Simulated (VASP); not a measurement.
# Adsorption of CH3OH on Si(100), buckled dimers, part 4 of 11

Does CH3OH stick to Si(100), buckled dimers, and does it stay whole? The molecule starts over a lower dimer atom site, upright.

VASP 6.6.1, plane waves and PAW; the level of theory is named at each step.

So far. Step 4 (The free molecule): The run ended after 9 ionic steps, 0.005 eV below its first step, once the forces on the free atoms met EDIFFG = -0.03. Step 4 (The free molecule): Energy at zero smearing: -30.26659 eV.

## 5. Relaxing the adsorbed molecule

This step: PBE with D3(BJ); plane waves and PAW (Si, H, C, O) (VASP 6.6.1).

System of this step: Si(100), buckled dimers. The cell holds 38 atoms: 24 Si, 12 H, 1 C and 1 O. Cell: a = 7.707 Å, b = 7.707 Å, c = 26.401 Å, α = 90.0°, β = 90.0°, γ = 90.0°. It derives from Si. six layers of Si with buckled dimers on top and H below. Vacuum lies along c.

The molecule is set on the slab as cut, not on the relaxed one, and relaxes with the free layers. ISYM = 0 lifts the symmetry, but a start on a mirror plane can still stay on it.

File INCAR:

```
SYSTEM = Si24H12CO
PREC = Normal
ENCUT = 400
EDIFF = 1E-05
NELM = 120
ISMEAR = 0
SIGMA = 0.05
LREAL = Auto
ALGO = Fast
GGA = PE
IVDW = 12
NBANDS = 88
LORBIT = 11
LWAVE = .FALSE.
LCHARG = .FALSE.
KPAR = 4
NCORE = 2
IBRION = 2
NSW = 70
ISIF = 2
EDIFFG = -0.05
POTIM = 0.4
MAXMIX = 40
IDIPOL = 3
LDIPOL = .TRUE.
DIPOL = 0.5 0.5 0.453
ISYM = 0
```

File POSCAR:

```
Si24H12CO
1.0
    7.7074639149      0.0000000000      0.0000000000
    0.0000000000      7.7074639149      0.0000000000
    0.0000000000      0.0000000000     26.4012189265
Si H C O
24 12 1 1
Selective dynamics
Direct
    0.0000000000      0.0000000000      0.3220597500  F F F
    0.5000000000      0.0000000000      0.3220597500  F F F
    0.0000000000      0.5000000000      0.3220597500  F F F
    0.5000000000      0.5000000000      0.3220597500  F F F
    0.2500000000      0.0000000000      0.3736672200  F F F
    0.7500000000      0.0000000000      0.3736672200  F F F
    0.2500000000      0.5000000000      0.3736672200  F F F
    0.7500000000      0.5000000000      0.3736672200  F F F
    0.2500000000      0.2500000000      0.4252746800  T T T
    0.7500000000      0.2500000000      0.4252746800  T T T
    0.2500000000      0.7500000000      0.4252746800  T T T
    0.7500000000      0.7500000000      0.4252746800  T T T
    0.0000000000      0.2500000000      0.4768821500  T T T
    0.5000000000      0.2500000000      0.4768821500  T T T
    0.0000000000      0.7500000000      0.4768821500  T T T
    0.5000000000      0.7500000000      0.4768821500  T T T
    0.0000000000      0.0000000000      0.5284896100  T T T
    0.5000000000      0.0000000000      0.5284896100  T T T
    0.0000000000      0.5000000000      0.5284896100  T T T
    0.5000000000      0.5000000000      0.5284896100  T T T
    0.2500000000      0.0973082700      0.5914601900  T T T
    0.7500000000      0.0973082700      0.5649462600  T T T
    0.2500000000      0.4026917300      0.5649462600  T T T
    0.7500000000      0.4026917300      0.5914601900  T T T
    0.0000000000      0.1430561400      0.2840777900  F F F
    0.0000000000      0.8569438600      0.2840777900  F F F
    0.5000000000      0.1430561400      0.2840777900  F F F
    0.5000000000      0.8569438600      0.2840777900  F F F
    0.0000000000      0.6430561400      0.2840777900  F F F
    0.0000000000      0.3569438600      0.2840777900  F F F
    0.5000000000      0.6430561400      0.2840777900  F F F
    0.5000000000      0.3569438600      0.2840777900  F F F
    0.0879410300      0.4237161200      0.7043116900  T T T
    0.3729109000      0.3867461300      0.6381093100  T T T
    0.2664657000      0.2838835800      0.7159222100  T T T
    0.2962370400      0.5133652600      0.7159222100  T T T
    0.2264453400      0.4057475400      0.6979368900  T T T
    0.2500000000      0.4026917300      0.6444880500  T T T
```

File KPOINTS:

```
Automatic mesh
0
Gamma
3 3 1
0 0 0
```

Potentials, in the order of the species: Si, H, C and O (PBE family, release 64).

The run is started by

```console
$ mpirun -np 8 vasp_std
```

What it wrote:

```text
[banner, memory and clock lines left out]
running    8 mpi-ranks, on    1 nodes
[...]
LDA part: xc-table for (Slater+PW92), standard interpolation
 POSCAR, INCAR and KPOINTS ok, starting setup
[...]
entering main loop
       N       E                     dE             d eps       ncg     rms          rms(c)
DAV:   1     0.551993277963E+03    0.55199E+03   -0.33250E+04   880   0.795E+02
DAV:   2    -0.103855414782E+03   -0.65585E+03   -0.63050E+03  1200   0.178E+02
DAV:   3    -0.184707763333E+03   -0.80852E+02   -0.79837E+02  1144   0.623E+01
DAV:   4    -0.187446868135E+03   -0.27391E+01   -0.27283E+01  1160   0.131E+01
[...]
RMM:  22    -0.179437379564E+03   -0.50644E-04   -0.37875E-06   522   0.331E-03    0.776E-04
RMM:  23    -0.179437397085E+03   -0.17521E-04   -0.12154E-06   422   0.246E-03    0.664E-04
RMM:  24    -0.179437405467E+03   -0.83815E-05   -0.68585E-07   356   0.209E-03
   1 F= -.18587776E+03 E0= -.18587776E+03  d E =-.185878E+03
[... from here on, the cycles between the ionic steps are left out ...]
   2 F= -.18646198E+03 E0= -.18646198E+03  d E =-.584221E+00
   6 F= -.18706665E+03 E0= -.18706665E+03  d E =-.856748E-01
  11 F= -.18727038E+03 E0= -.18727038E+03  d E =-.647529E-01
  16 F= -.18738073E+03 E0= -.18738073E+03  d E =-.307441E-01
  21 F= -.18750720E+03 E0= -.18750720E+03  d E =-.398658E-01
  26 F= -.18758750E+03 E0= -.18758750E+03  d E =-.162714E-01
  31 F= -.18765585E+03 E0= -.18765585E+03  d E =-.220635E-01
  36 F= -.18772310E+03 E0= -.18772310E+03  d E =-.103513E-01
  41 F= -.18776235E+03 E0= -.18776235E+03  d E =-.145728E-01
  46 F= -.18777662E+03 E0= -.18777662E+03  d E =-.123802E-01
  51 F= -.18781999E+03 E0= -.18781999E+03  d E =-.282791E-01
  56 F= -.18786189E+03 E0= -.18786189E+03  d E =-.237371E-01
  61 F= -.18790675E+03 E0= -.18790675E+03  d E =-.668182E-02
  66 F= -.18796181E+03 E0= -.18796181E+03  d E =-.147413E-01
  69 F= -.18798058E+03 E0= -.18798058E+03  d E =-.106574E-01
  70 F= -.18798874E+03 E0= -.18798874E+03  d E =-.815177E-02
 trial-energy change:   -0.008152  1 .order   -0.008236   -0.010480   -0.005993
 step:   1.6025(harm=  1.2335)  dis= 0.02229  next Energy=  -187.994119 (dE=-0.135E-01)
```

Wall time 43 min (8 MPI ranks of AMD EPYC 7R43, shared host); peak memory 4.6 GiB.

From OUTCAR (step 5):

```text
 Edisp (eV)   -6.43211

 dipolmoment           0.000000      0.000000     -0.459964 electrons x Angstroem

 k-point     1 :       0.0000    0.0000    0.0000
  band No.  band energies     occupation
    ...
     55      -1.7749      2.00000
     56      -1.6785      2.00000
     57      -1.6293      2.00000
     58      -1.5127      2.00000
     59      -1.4115      2.00000
     60      -0.6583      0.00000
     61       0.0270      0.00000
     62       0.0860      0.00000
     63       0.2342      0.00000
     64       0.4762      0.00000
    ...

 Edisp (eV)   -6.43515

  Total      -7.81420     2.83232    -9.53997    -0.27585     0.42467    -0.30358
  in kB      -7.98267     2.89339    -9.74564    -0.28179     0.43383    -0.31012
  external pressure =       -4.94 kB  Pullay stress =        0.00 kB

 POSITION                                       TOTAL-FORCE (eV/Angst)
 -----------------------------------------------------------------------------------
      0.00000      0.00000      8.50277        -0.031213     -0.188217     -0.302661
      3.85373      0.00000      8.50277         0.001123     -0.120661     -0.243876
      0.00000      3.85373      8.50277        -0.017311      0.147620     -0.288896
      3.85373      3.85373      8.50277         0.005291      0.139405     -0.262512
      1.92687      0.00000      9.86527        -0.099171     -0.398911     -0.078245
      5.78060      0.00000      9.86527         0.180925     -0.321294     -0.100240
      1.92687      3.85373      9.86527        -0.028367      0.243765     -0.122314
      5.78060      3.85373      9.86527         0.042496      0.368558     -0.141163
      1.92396      1.92093     11.17953        -0.078910     -0.001909     -0.067811
      5.81450      1.93135     11.17116        -0.012322      0.000144     -0.021668
      1.92171      5.76698     11.31227         0.017650      0.011834     -0.037351
      5.79304      5.78129     11.31387         0.014177      0.028782     -0.048897
      0.00926      1.96859     12.54577         0.028134     -0.026356     -0.100617
      3.87134      1.90051     12.44832         0.088969      0.004203     -0.004494
[...]
-----------------------------------------------------------------------------------
    total drift:                                0.003013      0.020119      0.026311

  FREE ENERGIE OF THE ION-ELECTRON SYSTEM (eV)
  ---------------------------------------------------
  free  energy   TOTEN  =      -187.9887361468 eV

  energy  without entropy=     -187.9887361468  energy(sigma->0) =     -187.98873615

 vacuum level on the upper side and lower side of the slab         2.267         3.651

[... 3 parts as in an earlier step ...]

[... 12 further parts left out ...]
[key lines of the parts left out:]
E-fermi :  -1.0109
```

Relaxation path (22 of 70):

```tsv
step	energy less that of the first step (eV)	largest force (eV/Å)
1	0.0000	1.8411
4	-1.0830	1.7862
8	-1.3025	0.9201
11	-1.3926	0.6538
14	-1.4940	1.2197
17	-1.5397	0.8598
21	-1.6294	0.7304
24	-1.6763	0.6229
27	-1.7277	0.5301
31	-1.7781	0.4961
34	-1.8202	0.5089
37	-1.8521	0.3460
40	-1.8762	0.4309
44	-1.8949	0.2989
47	-1.9140	0.7798
50	-1.9365	0.9421
54	-1.9687	0.5557
57	-1.9966	0.5052
60	-2.0223	0.8262
63	-2.0531	0.5066
67	-2.0922	0.5467
70	-2.1110	0.2659
```

The atoms that moved most (Å):

```tsv
atom	dx	dy	dz	length
H34	0.558	0.734	-0.126	0.930
O38	0.497	0.659	-0.333	0.890
H35	-0.094	0.007	-0.885	0.890
H33	0.024	0.182	-0.853	0.872
C37	0.027	0.143	-0.529	0.549
Si22	-0.020	0.212	-0.170	0.273
H36	-0.144	-0.101	-0.152	0.232
Si21	0.007	-0.160	-0.125	0.203
```

Final coordinates:

```
Si H C O
1.0
     7.70746    0.00000    0.00000
     0.00000    7.70746    0.00000
     0.00000    0.00000   26.40122
Si H C O
24 12 1 1
Cartesian
  0.0000 0.0000 8.5028
  3.8537 0.0000 8.5028
  0.0000 3.8537 8.5028
  3.8537 3.8537 8.5028
  1.9269 0.0000 9.8653
  5.7806 0.0000 9.8653
  1.9269 3.8537 9.8653
  5.7806 3.8537 9.8653
  1.9240 1.9209 11.1795
  5.8145 1.9314 11.1712
  1.9217 5.7670 11.3123
  5.7930 5.7813 11.3139
  0.0093 1.9686 12.5458
  3.8713 1.9005 12.4483
  0.0071 5.7637 12.7672
  3.8607 5.7657 12.7146
  0.1051 0.0996 14.0216
  3.7221 0.0789 13.9875
  -0.0383 3.7649 14.1025
  3.9777 3.7148 13.9191
  1.9334 0.5899 15.4899
  5.7601 0.9617 14.7449
  2.0091 2.9438 14.9699
  5.7523 3.2165 15.4695
  0.0000 1.1026 7.5000
  0.0000 6.6049 7.5000
  3.8537 1.1026 7.5000
  3.8537 6.6049 7.5000
  0.0000 4.9563 7.5000
  0.0000 2.7511 7.5000
  3.8537 4.9563 7.5000
  3.8537 2.7511 7.5000
  0.7014 3.4479 17.7419
  3.4318 3.7148 16.7205
  1.9597 2.1946 18.0167
  2.1391 3.8556 18.7495
  1.7721 3.2707 17.8976
  2.4242 3.7630 16.6825
```

The run used up its steps with a largest force of 0.27 eV/Å at its last finished step, so it is continued.

[end of part 4 of 11]

[Lines on the potential files, build, host, timing and source positions are cut from VASP's logs without a mark.]

[Logs are printed without paths, hosts, clocks, repeated set-up lines and the standing remarks that a program may print on its own settings, such as how far it seeks lower states.]

[Hosts, paths, dates, database ids (printed as entryN), source tags and the programs' standing remarks are cut or masked in the printed files.]

[Runs that stopped without an error message from VASP are left out.]

[In band tables of VASP the shares of atoms and orbitals are scaled to a sum of 1 inside the atoms' spheres.]
